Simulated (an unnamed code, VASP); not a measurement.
# Al7Ni10 (partly crystallised Ni59Al41): VASP beside the unnamed code, part 2 of 2

Aim: how closely do two programs agree when they are given the same cell, functional and k mesh? The cell is taken from a series of runs on this material, whose earlier steps may have relaxed, scaled, displaced or heated it; both programs get it as it stands.

VASP 6.6.1 and the unnamed code.

So far: Set-up; the unnamed code: single point, LDA.

## (3) VASP: single point, LDA

Level of this step: LDA, zero-moment start; plane waves and PAW (Ni, Al) (VASP).

The same cell, functional (in two slightly different forms), mesh and smearing now go to VASP, with its own data sets.

Lines of VASP's logs that name or quote its potential files are left out.

Input file INCAR:

```
SYSTEM = Al7Ni10
PREC = Accurate
ENCUT = 600
EDIFF = 1E-06
NELM = 200
ISMEAR = 1
SIGMA = 0.15
LREAL = Auto
ALGO = Normal
GGA = PW92
NBANDS = 289
ISPIN = 2
MAGMOM = -0 0 -0 0 0 0 0 0 -0 0 -0 0 -0 0 0 0 -0 -0 0 0 -0 0 -0 0 0 -0 -0 0 0 -0 0 0 0 0 0 -0 0 0 0 -0 0 0 0 0 -0 -0 0 -0 -0 -0 -0 -0 -0 -0 -0 -0 -0 -0 -0 0 -0 -0 -0 0 -0 0 -0 0
LASPH = .TRUE.
LMAXMIX = 4
LORBIT = 11
LWAVE = .FALSE.
LCHARG = .FALSE.
ISIF = 2
GGA_COMPAT = .FALSE.
```

Input file POSCAR:

```
Al7Ni10
1.0
    9.4827900000      0.0000000000      0.0000000000
    0.0000000000      9.4827900000      0.0000000000
    0.0000000000      0.0000000000      9.4827900000
Ni Al
40 28
Direct
    0.8587400000      0.3318000000      0.0416100000
    0.9816800000      0.8598600000      0.4619200000
    0.1894300000      0.3403600000      0.3602700000
    0.6176600000      0.1522300000      0.2923800000
    0.4444900000      0.2083100000      0.4983400000
    0.2178800000      0.7064400000      0.6595900000
    0.7545100000      0.1891200000      0.8491900000
    0.6227000000      0.0839200000      0.6555700000
    0.9669900000      0.4504500000      0.2284100000
    0.4183500000      0.8233100000      0.2661200000
    0.9308300000      0.5402900000      0.8839200000
    0.5732900000      0.8336900000      0.6933300000
    0.8058200000      0.5138000000      0.4304400000
    0.8624300000      0.2343700000      0.2969600000
    0.3309400000      0.3635300000      0.8547300000
    0.8442300000      0.8399500000      0.0364200000
    0.9592500000      0.0741100000      0.9382700000
    0.9842000000      0.3417400000      0.4940700000
    0.3165200000      0.4730100000      0.5700600000
    0.5645200000      0.2611500000      0.0424200000
    0.7818700000      0.5899500000      0.0864900000
    0.7147200000      0.2802200000      0.4957700000
    0.6477200000      0.9497900000      0.9014700000
    0.0945500000      0.4628400000      0.6876300000
    0.4775400000      0.5072500000      0.0651600000
    0.2100800000      0.4286800000      0.1056100000
    0.7230200000      0.7883500000      0.4813400000
    0.6486400000      0.5801700000      0.6394400000
    0.2021900000      0.0829100000      0.8520100000
    0.0642700000      0.2115300000      0.1422900000
    0.6850700000      0.9003500000      0.2396500000
    0.4835200000      0.0137600000      0.1055600000
    0.6293500000      0.6386500000      0.3019100000
    0.1916700000      0.5712900000      0.8887700000
    0.8045300000      0.0496500000      0.4479300000
    0.9647400000      0.1666000000      0.6835600000
    0.3638000000      0.9995900000      0.6434900000
    0.9390800000      0.9798600000      0.2397800000
    0.5449300000      0.4445300000      0.4417700000
    0.3132600000      0.0809600000      0.3024400000
    0.6873300000      0.3990700000      0.2194400000
    0.1078400000      0.9571300000      0.6554400000
    0.3059900000      0.7091500000      0.0714800000
    0.6670600000      0.4537800000      0.9051900000
    0.4634100000      0.1243800000      0.8566900000
    0.5343400000      0.9745700000      0.4455200000
    0.3680600000      0.8647100000      0.8676600000
    0.4278600000      0.5999400000      0.7849500000
    0.4203500000      0.3117200000      0.2612600000
    0.0872200000      0.5856600000      0.4444200000
    0.4550100000      0.7009700000      0.5043600000
    0.1537300000      0.9641400000      0.0857400000
    0.5449600000      0.3425700000      0.6876100000
    0.7379200000      0.7124300000      0.8434600000
    0.3133900000      0.1899300000      0.0559100000
    0.8792200000      0.7298000000      0.2770600000
    0.0495000000      0.8166100000      0.8613200000
    0.2225300000      0.2399500000      0.6361000000
    0.7546000000      0.0963200000      0.0981700000
    0.0423000000      0.6541600000      0.1045100000
    0.8388600000      0.3911000000      0.7001700000
    0.3466600000      0.5564600000      0.3064800000
    0.9190500000      0.6643100000      0.6260900000
    0.2362400000      0.8522200000      0.4380400000
    0.8237600000      0.9423700000      0.7028900000
    0.0801900000      0.1043400000      0.4167100000
    0.5733900000      0.7629600000      0.0660300000
    0.0771300000      0.3157000000      0.9050600000
```

Input file KPOINTS:

```
Automatic mesh
0
Gamma
2 2 2
0 0 0
```

Potentials, in the order of the species: Ni and Al (LDA family, release 64).

On the command line:

```sh
$ export OMP_NUM_THREADS=4
$ mpirun -np 1 vasp_std
```

Numbers of over 12 decimals in the logs are rounded to 6 here.

The program printed:

```text
[banner, memory and clock lines left out]
running    1 mpi-ranks, on    1 nodes
[...]
Offloading initialized ...    1 GPUs detected
[...]
|                                                                             |
|               ----> ADVICE to this user running VASP <----                  |
|                                                                             |
|     You enforced a specific xc type in the INCAR file but a different       |
|     [... a line on the potential file left out ...]
|     I HOPE YOU KNOW WHAT YOU ARE DOING!                                     |
|                                                                             |

 LDA part: xc-table for (Slater(with rela. corr.)+PW92), standard interpolation
 POSCAR, INCAR and KPOINTS ok, starting setup
[...]
entering main loop
       N       E                     dE             d eps       ncg     rms          rms(c)
DAV:   1     0.408278683746E+04    0.40828E+04   -0.21667E+05  9248   0.224E+03
DAV:   2     0.876798083255E+02   -0.39951E+04   -0.38741E+04  9248   0.491E+02
DAV:   3    -0.416662903356E+03   -0.50434E+03   -0.44628E+03  9248   0.202E+02
DAV:   4    -0.455588235509E+03   -0.38925E+02   -0.36111E+02 10848   0.548E+01
[...]
DAV:  30    -0.402290222455E+03    0.11288E-05   -0.56734E-06  8344   0.237E-02    0.241E-02
DAV:  31    -0.402290221449E+03    0.10060E-05   -0.22344E-06  5056   0.166E-02    0.186E-02
DAV:  32    -0.402290220688E+03    0.76141E-06   -0.15212E-06  5160   0.117E-02
   1 F= -.40229022E+03 E0= -.40228825E+03  d E =-.590705E-02  mag=    -0.0000
```

Parts of OUTCAR (step 3):

```text
  FREE ENERGIE OF THE ION-ELECTRON SYSTEM (eV)
  ---------------------------------------------------
  free  energy   TOTEN  =      -402.2902206880 eV

  energy  without entropy=     -402.2843136343  energy(sigma->0) =     -402.28825167

 magnetization (x)
# of ion       s       p       d       tot
------------------------------------------
    1        0.000  -0.000   0.000   0.000
    2        0.000  -0.000   0.000   0.000
    3       -0.000  -0.000  -0.000  -0.000
    4       -0.000  -0.000  -0.000  -0.000
    5       -0.000  -0.000  -0.000  -0.000
    6       -0.000  -0.000   0.000   0.000
    7        0.000  -0.000   0.000   0.000
    8        0.000  -0.000   0.000   0.000
    9        0.000   0.000  -0.000  -0.000
   10       -0.000  -0.000   0.000   0.000
   11       -0.000  -0.000   0.000   0.000
   12        0.000   0.000  -0.000  -0.000
   13       -0.000   0.000  -0.000  -0.000
[...]
--------------------------------------------------
tot         -0.000  -0.000   0.000   0.000
```

This run allows spin, but its moments start at zero, where symmetry between the spins tends to hold them, although Ni can carry a moment.

## (4) Comparison

Known differences besides the potentials themselves: the two LDA forms differ slightly; the data sets hold 804 valence electrons in the unnamed code (on its default PAW (the set named soft_2) files) and 484 in VASP; the cutoff is 420 eV in the unnamed code and 600 eV in VASP (PREC = Accurate, projectors in real space); VASP's log shows a relativistic correction to its local exchange, the unnamed code's none. Total energies have different zeros and are not compared.

The two programs side by side:

| quantity | unnamed code | VASP | difference |
| --- | --- | --- | --- |
| pressure (GPa) | -10.62 | -10.47 | -0.15 |

Forces on 10 of the 68 atoms, those with the largest forces and the largest differences (eV/Å; atoms numbered as in POSCAR):

| atom | unnamed code x, y, z | VASP x, y, z |
| --- | --- | --- |
| Ni3 | 0.313, 0.028, -0.310 | 0.305, 0.029, -0.290 |
| Ni9 | 0.713, 0.653, 0.884 | 0.697, 0.639, 0.867 |
| Al45 | 0.733, -0.121, -1.343 | 0.741, -0.125, -1.355 |
| Al47 | 0.053, 0.890, -1.086 | 0.048, 0.881, -1.080 |
| Al50 | 0.525, -1.075, -0.606 | 0.535, -1.073, -0.615 |
| Al55 | -1.099, 0.756, 0.277 | -1.103, 0.769, 0.283 |
| Al56 | -1.707, 0.125, 1.319 | -1.711, 0.130, 1.330 |
| Al57 | -0.312, -1.271, 1.054 | -0.311, -1.275, 1.056 |
| Al60 | 0.540, -1.023, -1.828 | 0.548, -1.014, -1.826 |
| Al62 | -0.110, 0.476, -0.230 | -0.126, 0.485, -0.229 |

The forces differ by 6.7 meV/Å r.m.s., which is 1.3 % of the r.m.s. force of 0.501 eV/Å (both taken over all components).

## (5) Results

```yaml
r_m_s_force_difference_single_point_lda: 1.3 % of the r.m.s. force
```

What this shows: The r.m.s. force difference is 1.3 % of the r.m.s. force (single point, LDA), within the 3 % picked in this series as the mark of a large difference. The data sets hold unlike numbers of valence electrons (804 in the unnamed code and 484 in VASP), so part of the differences may come from the potentials. The single point, LDA pair compares unlike magnetic states, so its differences don't measure the programs. Such differences can come from data sets, numerical settings and the points named under the comparisons, not from the functional's error against experiment.

[Lines on the potential files, build, host, timing and source positions are cut from VASP's logs without a mark.]

[Logs are printed without paths, hosts, clocks, repeated set-up lines and the standing remarks that a program may print on its own settings, such as how far it seeks lower states.]

[Hosts, paths, dates, database ids (printed as entryN), source tags and the programs' standing remarks are cut or masked in the printed files.]

[VASP runs that did not converge can be left out without a line of their own.]
